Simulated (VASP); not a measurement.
Input:

```
Cd3Na
1.0
   -2.43105     2.43105     3.59306
    2.43105    -2.43105     3.59306
    2.43105     2.43105    -3.59306
Na Cd
1 3
Direct
  0.00000   0.00000   0.00000
  0.75000   0.25000   0.50000
  0.25000   0.75000   0.50000
  0.50000   0.50000   0.00000
```

Calculation: PBEsol GGA, VASP's PBE PAW potentials (set 64) (plane waves; VASP). Settings: 400 eV cut-off, 10×10×10 Γ-centred mesh, tetrahedra with Blöchl corrections, potentials Na_pv Cd.

The cores are frozen, which limits the accuracy of field gradients.

**Question.** Give the principal components of the electric field gradient (V/Å²) and the asymmetry η at each nucleus.

**Answer.** 
```tsv
atom	Vxx	Vyy	Vzz	η
Na1	-0.6	-0.6	1.2	0.00
Cd2	-1.9	-1.9	3.8	0.00
Cd3	-1.9	-1.9	3.8	0.00
Cd4	0.4	0.4	-0.7	0.01
```

Every site lies on a fourfold rotation or rotoinversion axis, so η is exactly zero by symmetry; the 0.01 at Cd4 is numerical noise.

The structure comes from a computed database's NaCd3 entry (I4/mmm); how it stands against other phases isn't given here. It was relaxed first.
